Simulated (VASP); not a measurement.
## Input and output of a VASP PBEsol single-point calculation on RbBiO3 (cubic perovskite)

INCAR

```
NELM = 120
EDIFF = 1E-7
IBRION = -1
LREAL = .FALSE.
GGA = PS
PREC = Accurate
ISMEAR = -1
NSW = 0
SIGMA = 0.02
LWAVE = .FALSE.
ISIF = 2
NBANDS = 29
LASPH = .TRUE.
LCHARG = .FALSE.
ENCUT = 520
```

KPOINTS

```
KPOINTS created by Atomic Simulation Environment
0
Gamma
6 6 6
0 0 0
```

KPOINTS_OPT

```
special points
4
Reciprocal
0.0000000000 0.0000000000 0.0000000000 1
0.0000000000 0.5000000000 0.0000000000 1
0.5000000000 0.5000000000 0.0000000000 1
0.5000000000 0.5000000000 0.5000000000 1
```

POSCAR

```
Rb Bi O
 1.0000000000000000
     4.2452581286224227   -0.0000000000000000    0.0000000000000000
     0.0000000000000000    4.2452581286224227    0.0000000000000000
     0.0000000000000000    0.0000000000000000    4.2452581286224227
 Rb  Bi  O
   1   1   3
Cartesian
 -0.0000000000000000  0.0000000000000000 -0.0000000000000000
  2.1226290643112113  2.1226290643112113  2.1226290643112113
  2.1226290643112113  2.1226290643112113  0.0000000000000000
  2.1226290643112113 -0.0000000000000000  2.1226290643112113
  0.0000000000000000  2.1226290643112113  2.1226290643112113
```

VASP ran with the recommended PBE PAW datasets (42 valence electrons in the cell).

Command

```
mpirun -np 1 vasp_std
```

OSZICAR

```
N       E                     dE             d eps       ncg     rms          rms(c)
DAV:   1     0.436629469014E+03    0.43663E+03   -0.22141E+04  1160   0.166E+03
DAV:   2     0.123538673422E+02   -0.42428E+03   -0.40549E+03  1295   0.433E+02
DAV:   3    -0.289997625510E+02   -0.41354E+02   -0.40482E+02  1372   0.141E+02
DAV:   4    -0.306066542168E+02   -0.16069E+01   -0.16007E+01  1713   0.275E+01
DAV:   5    -0.306550133171E+02   -0.48359E-01   -0.48331E-01  1592   0.400E+00    0.120E+01
DAV:   6    -0.265421156231E+02    0.41129E+01   -0.14421E+01  1610   0.477E+01    0.564E+00
DAV:   7    -0.265368733665E+02    0.52423E-02   -0.13578E+00  1295   0.676E+00    0.304E+00
DAV:   8    -0.265016158559E+02    0.35258E-01   -0.26639E-01  1414   0.367E+00    0.729E-01
DAV:   9    -0.264892426066E+02    0.12373E-01   -0.41762E-02  1698   0.167E+00    0.172E-01
DAV:  10    -0.264897888792E+02   -0.54627E-03   -0.36839E-03  1353   0.357E-01    0.456E-02
DAV:  11    -0.264898270484E+02   -0.38169E-04   -0.15679E-04  1700   0.105E-01    0.146E-02
DAV:  12    -0.264898260652E+02    0.98314E-06   -0.11110E-05  1539   0.290E-02    0.454E-03
DAV:  13    -0.264898256711E+02    0.39417E-06   -0.72436E-07  1554   0.560E-03    0.126E-03
DAV:  14    -0.264898256030E+02    0.68113E-07   -0.13681E-07   906   0.528E-03
   1 F= -.26489826E+02 E0= -.26488276E+02  d E =-.310020E-02
       N       E                     dE             ncg
DAV:   1     0.230340189653E+04   -0.34286E+04      237
DAV:   2     0.639403018588E+03   -0.16640E+04      269
DAV:   3     0.469567861308E+03   -0.16984E+03      286
DAV:   4     0.463296582648E+03   -0.62713E+01      323
DAV:   5     0.463088478555E+03   -0.20810E+00      331
DAV:   6     0.463081440605E+03   -0.70380E-02      318
DAV:   7     0.463081328803E+03   -0.11180E-03      326
DAV:   8     0.463081326271E+03   -0.25316E-05      326
DAV:   9     0.463081326235E+03   -0.35950E-07      238
```

From OUTCAR

```
k-points           NKPTS =     20   k-points in BZ     NKDIM =     20   number of bands    NBANDS=     29

   NELECT =      42.0000    total number of electrons

   dimension x,y,z NGX =    32 NGY =   32 NGZ =   32
   dimension x,y,z NGXF=    64 NGYF=   64 NGZF=   64

  energy-cutoff  :      520.00
  volume of cell :       76.51
      direct lattice vectors                 reciprocal lattice vectors
     4.245258129  0.000000000  0.000000000     0.235556937  0.000000000  0.000000000
     0.000000000  4.245258129  0.000000000     0.000000000  0.235556937  0.000000000
     0.000000000  0.000000000  4.245258129     0.000000000  0.000000000  0.235556937

 k-points in reciprocal lattice and weights: KPOINTS created by Atomic Simulation Env
   0.00000000  0.00000000  0.00000000       0.005
   0.16666667  0.00000000  0.00000000       0.028
   0.33333333  0.00000000  0.00000000       0.028
   0.50000000  0.00000000  0.00000000       0.014
   0.16666667  0.16666667  0.00000000       0.056
   0.33333333  0.16666667  0.00000000       0.111
   0.50000000  0.16666667  0.00000000       0.056
   0.33333333  0.33333333  0.00000000       0.056
   ...

 E-fermi :   2.5935

 k-point     1 :       0.0000    0.0000    0.0000
  band No.  band energies     occupation
      1     -20.9082      2.00000
      2     -19.6050      2.00000
      3     -19.6050      2.00000
      4     -18.9720      2.00000
      5     -18.9720      2.00000
      6     -18.9720      2.00000
      7     -15.3948      2.00000
      8     -12.2110      2.00000
      9     -12.2110      2.00000
     10      -5.2310      2.00000
     11      -5.2310      2.00000
     12      -5.2310      2.00000
     13      -2.3438      2.00000
     14      -2.3438      2.00000
     15      -2.3438      2.00000
     16      -1.7684      2.00000
     17       1.8584      2.00000
     18       1.8584      2.00000
     19       1.8584      2.00000
     20       2.0141      2.00000
     21       2.0141      2.00000
     22       2.0141      2.00000
     23       9.7833      0.00000
     24      10.3738      0.00000
     25      10.3738      0.00000
     26      12.4842      0.00000
     27      12.4842      0.00000
     28      12.4842      0.00000
     29      13.7956      0.00000

 k-point     2 :       0.1667    0.0000    0.0000
  band No.  band energies     occupation
      1     -20.8985      2.00000
      2     -19.6045      2.00000
      3     -19.5494      2.00000
      4     -18.9753      2.00000
      5     -18.9753      2.00000
      6     -18.9718      2.00000
      7     -15.3049      2.00000
      8     -12.5322      2.00000
      9     -12.2072      2.00000
     10      -5.1804      2.00000
     11      -5.1804      2.00000
     12      -5.1727      2.00000
     13      -3.5516      2.00000
     14      -2.3582      2.00000
     15      -2.3582      2.00000
     16      -0.2297      2.00000
     17       1.7637      2.00000
     18       1.8148      2.00000
     19       1.8148      2.00000
     20       1.9775      2.00000
     21       1.9775      2.00000
     22       2.1297      2.00000
     23      10.1696      0.00000
     24      10.6945      0.00000
     25      10.7855      0.00000
     26      12.3727      0.00000
     27      12.3727      0.00000
     28      12.6084      0.00000
     29      13.3851      0.00000

 k-point     3 :       0.3333    0.0000    0.0000
  band No.  band energies     occupation
      1     -20.8791      2.00000
      2     -19.6038      2.00000
      3     -19.4355      2.00000
      4     -18.9820      2.00000
      5     -18.9820      2.00000
      6     -18.9716      2.00000
      7     -15.0209      2.00000
      8     -13.2686      2.00000
      9     -12.2009      2.00000
     10      -5.0735      2.00000
     11      -5.0735      2.00000
     12      -5.0620      2.00000
     13      -4.3802      2.00000
     14      -2.3966      2.00000
     15      -2.3966      2.00000
     16       0.5518      2.00000
     17       1.5853      2.00000
     18       1.7382      2.00000
     19       1.7382      2.00000
     20       1.9039      2.00000
     21       1.9039      2.00000
     22       3.3664      0.00000
     23      10.4647      0.00000
     24      11.3865      0.00000
     25      12.1632      0.00000
     26      12.1632      0.00000
     27      12.1755      0.00000
     28      12.6007      0.00000
     29      12.9143      0.00000

 k-point     4 :       0.5000    0.0000    0.0000
  band No.  band energies     occupation
      1     -20.8694      2.00000
      2     -19.6035      2.00000
      3     -19.3772      2.00000
      4     -18.9854      2.00000
      5     -18.9854      2.00000
      6     -18.9715      2.00000
      7     -14.7262      2.00000
      8     -13.7846      2.00000
      9     -12.1979      2.00000
     10      -5.0167      2.00000
     11      -5.0167      2.00000
     12      -5.0145      2.00000
     13      -4.6351      2.00000
     14      -2.4212      2.00000
     15      -2.4212      2.00000
     16       0.5599      2.00000
     17       1.5009      2.00000
     18       1.7096      2.00000
     19       1.7096      2.00000
     20       1.8622      2.00000
     21       1.8622      2.00000
     22       4.5021      0.00000
     23      10.0534      0.00000
     24      11.7694      0.00000
     25      12.0613      0.00000
     26      12.0613      0.00000
     27      12.4781      0.00000
     28      13.1155      0.00000
     29      13.5443      0.00000

 k-point     5 :       0.1667    0.1667    0.0000
  band No.  band energies     occupation
      1     -20.8900      2.00000
      2     -19.5773      2.00000
      3     -19.5196      2.00000
      4     -18.9783      2.00000
      5     -18.9752      2.00000
      6     -18.9751      2.00000
      7     -15.2155      2.00000
      8     -12.6564      2.00000
      9     -12.3786      2.00000
     10      -5.1899      2.00000
     11      -5.1365      2.00000
     12      -5.1309      2.00000
     13      -4.4198      2.00000
     14      -2.3550      2.00000
     15      -1.5595      2.00000
     16       0.1066      2.00000
     17       1.5644      2.00000
     18       1.7720      2.00000
     19       1.8799      2.00000
     20       1.9300      2.00000
     21       2.1161      2.00000
     22       2.2860      2.00000
     23      10.5252      0.00000
     24      10.9877      0.00000
     25      11.0479      0.00000
     26      12.2379      0.00000
     27      12.2590      0.00000
     28      12.7897      0.00000
     29      12.9608      0.00000

 k-point     6 :       0.3333    0.1667    0.0000
  band No.  band energies     occupation
      1     -20.8728      2.00000
      2     -19.5671      2.00000
      3     -19.4120      2.00000
      4     -18.9843      2.00000
      5     -18.9819      2.00000
      6     -18.9749      2.00000
      7     -14.9324      2.00000
      8     -13.2914      2.00000
      9     -12.4367      2.00000
     10      -5.2903      2.00000
     11      -5.1399      2.00000
     12      -5.0449      2.00000
     13      -5.0044      2.00000
     14      -2.3551      2.00000
     15      -1.1756      2.00000
     16       0.5121      2.00000
     17       1.4095      2.00000
     18       1.6952      2.00000
     19       1.8206      2.00000
     20       1.8342      2.00000
     21       2.1445      2.00000
     22       3.5910      0.00000
     23      10.6030      0.00000
     24      11.4929      0.00000
     25      12.0247      0.00000
     26      12.0792      0.00000
     27      12.1182      0.00000
     28      12.5304      0.00000
     29      13.0847      0.00000

 k-point     7 :       0.5000    0.1667    0.0000
  band No.  band energies     occupation
      1     -20.8641      2.00000
      2     -19.5656      2.00000
      3     -19.3529      2.00000
      4     -18.9873      2.00000
      5     -18.9852      2.00000
      6     -18.9748      2.00000
      7     -14.6305      2.00000
      8     -13.7941      2.00000
      9     -12.4394      2.00000
     10      -5.5108      2.00000
     11      -5.0701      2.00000
     12      -5.0660      2.00000
     13      -4.9969      2.00000
     14      -2.3587      2.00000
     15      -1.1125      2.00000
     16       0.5358      2.00000
     17       1.4057      2.00000
     18       1.6688      2.00000
     19       1.7544      2.00000
     20       1.7783      2.00000
     21       2.1353      2.00000
     22       4.7092      0.00000
     23       9.9518      0.00000
     24      11.6481      0.00000
     25      11.9837      0.00000
     26      12.0312      0.00000
     27      12.5911      0.00000
     28      13.2622      0.00000
     29      13.3784      0.00000

 ...

  Total        0.5416355      0.5416355      0.5416355     -0.0000000     -0.0000000      0.0000000
  in kB       11.3424122     11.3424122     11.3424122     -0.0000000     -0.0000000      0.0000000
  external PRESSURE =      11.3424122 kB  Pullay stress =       0.0000000 kB

 POSITION                                       TOTAL-FORCE (eV/Angst)
 -----------------------------------------------------------------------------------
      0.00000      0.00000      0.00000         0.000000      0.000000      0.000000
      2.12263      2.12263      2.12263         0.000000      0.000000      0.000000
      2.12263      2.12263      0.00000         0.000000      0.000000      0.000000
      2.12263      0.00000      2.12263         0.000000      0.000000      0.000000
      0.00000      2.12263      2.12263         0.000000      0.000000      0.000000
 -----------------------------------------------------------------------------------
    total drift:                                0.000000     -0.000000     -0.000000

  FREE ENERGIE OF THE ION-ELECTRON SYSTEM (eV)
  ---------------------------------------------------
  free  energy   TOTEN  =       -26.4898256030 eV

  energy  without entropy=      -26.4867254004  energy(sigma->0) =      -26.48827550
```

```
gap between bands v and c : -0.72 eV (bands overlap: a metal)
least direct gap          : 0.00 eV
pressure                  : 1.1 GPa
```

Band v is the last that the valence electrons fill when counted band by band, and c is the next.

The run took about 33 s on one core of a shared host (Intel Xeon Platinum 8488C) and held 0.2 GiB at most.
